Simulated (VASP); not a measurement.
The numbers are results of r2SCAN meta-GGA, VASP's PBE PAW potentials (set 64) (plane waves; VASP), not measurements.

A VASP calculation is set up with these files.

**INCAR**
```
SYSTEM = Ni
PREC = Accurate
ENCUT = 400
EDIFF = 1E-6
NELM = 100
ALGO = Normal
LREAL = .FALSE.
LASPH = .TRUE.
ISMEAR = 0
SIGMA = 0.05
METAGGA = R2SCAN
LMIXTAU = .TRUE.
LMAXMIX = 4
ISPIN = 2
LORBIT = 11
LWAVE = .FALSE.
LCHARG = .FALSE.
ISIF = 2
```

File KPOINTS:
```
K-points
0
gamma
 18 18 18
```

### POSCAR
```
Ni
2.3942630
 -0.5773502459   0.5773502459   0.5773502459
  0.5773502459  -0.5773502459   0.5773502459
  0.5773502459   0.5773502459  -0.5773502459
Ni
1
Cartesian
  0.0000000000   0.0000000000   0.0000000000
```

POTCAR, in this order: Ni (PBE.64 set). Program: vasp_std. The INCAR's line for the spin-polarised start is left out here.

The resulting files:

### OSZICAR
```
       N       E                     dE             d eps       ncg     rms          rms(c)
DAV:   1     0.121554270455E+02    0.12155E+02   -0.42132E+03  7261   0.121E+03
DAV:   2    -0.137094676801E+02   -0.25865E+02   -0.24948E+02  7096   0.157E+02
DAV:   3    -0.140940506027E+02   -0.38458E+00   -0.38272E+00  7850   0.253E+01
DAV:   4    -0.140981542043E+02   -0.41036E-02   -0.41031E-02  7870   0.228E+00
DAV:   5    -0.140982664527E+02   -0.11225E-03   -0.11225E-03  8064   0.321E-01    0.104E+01
DAV:   6    -0.123585917306E+02    0.17397E+01   -0.26981E+01  7434   0.857E+01    0.814E+00
DAV:   7    -0.118459922974E+02    0.51260E+00   -0.73126E+00  7513   0.376E+01    0.241E+00
DAV:   8    -0.118351764847E+02    0.10816E-01   -0.49417E-02  7288   0.321E+00    0.151E+00
DAV:   9    -0.118299524929E+02    0.52240E-02   -0.71416E-02  7822   0.384E+00    0.377E-01
DAV:  10    -0.118325123820E+02   -0.25599E-02   -0.24901E-02  7447   0.199E+00    0.247E-01
DAV:  11    -0.118322823518E+02    0.23003E-03   -0.89519E-03  7273   0.140E+00    0.709E-02
DAV:  12    -0.118322926810E+02   -0.10329E-04   -0.53855E-04  7593   0.381E-01    0.325E-02
DAV:  13    -0.118322881512E+02    0.45298E-05   -0.10698E-05  8228   0.489E-02    0.203E-02
DAV:  14    -0.118322939103E+02   -0.57591E-05   -0.77949E-06  4188   0.313E-02    0.680E-03
DAV:  15    -0.118322947021E+02   -0.79175E-06   -0.46594E-06  3740   0.258E-02
   1 F= -.11832295E+02 E0= -.11831749E+02  d E =-.109164E-02  mag=     0.6149
```

OUTCAR:
```
------------------------ aborting loop because EDIFF is reached ----------------------------------------
  FORCE on cell =-STRESS in cart. coord.  units (eV):
  Direction    XX          YY          ZZ          XY          YZ          ZX
  --------------------------------------------------------------------------------------
  Total       -0.0164186     -0.0164186     -0.0164186      0.0000000     -0.0000000      0.0000000
  in kB       -2.4897326     -2.4897326     -2.4897326      0.0000000     -0.0000000      0.0000000
  external PRESSURE =      -2.4897326 kB  Pullay stress =       0.0000000 kB
  volume of cell :       10.57
      direct lattice vectors                 reciprocal lattice vectors
    -1.382328332  1.382328332  1.382328332     0.000000000  0.361708567  0.361708567
     1.382328332 -1.382328332  1.382328332     0.361708567  0.000000000  0.361708567
     1.382328332  1.382328332 -1.382328332     0.361708567  0.361708567  0.000000000
 POSITION                                       TOTAL-FORCE (eV/Angst)
 -----------------------------------------------------------------------------------
      0.00000      0.00000      0.00000        -0.000000     -0.000000     -0.000000
 -----------------------------------------------------------------------------------
    total drift:                                0.000000      0.000000     -0.000000
  FREE ENERGIE OF THE ION-ELECTRON SYSTEM (eV)
  ---------------------------------------------------
  free  energy   TOTEN  =       -11.8322947021 eV

  energy  without entropy=      -11.8312030605  energy(sigma->0) =      -11.83174888

 total charge

# of ion       s       p       d       tot
------------------------------------------
    1        0.518   0.529   8.355   9.402

 magnetization (x)

# of ion       s       p       d       tot
------------------------------------------
    1       -0.009  -0.030   0.668   0.630
```
(Selected blocks of OUTCAR.)

The run has a spin-polarised start.

The structure comes from a computed database's Ni entry (Im-3m); how it stands against other phases isn't given here. It was relaxed first.
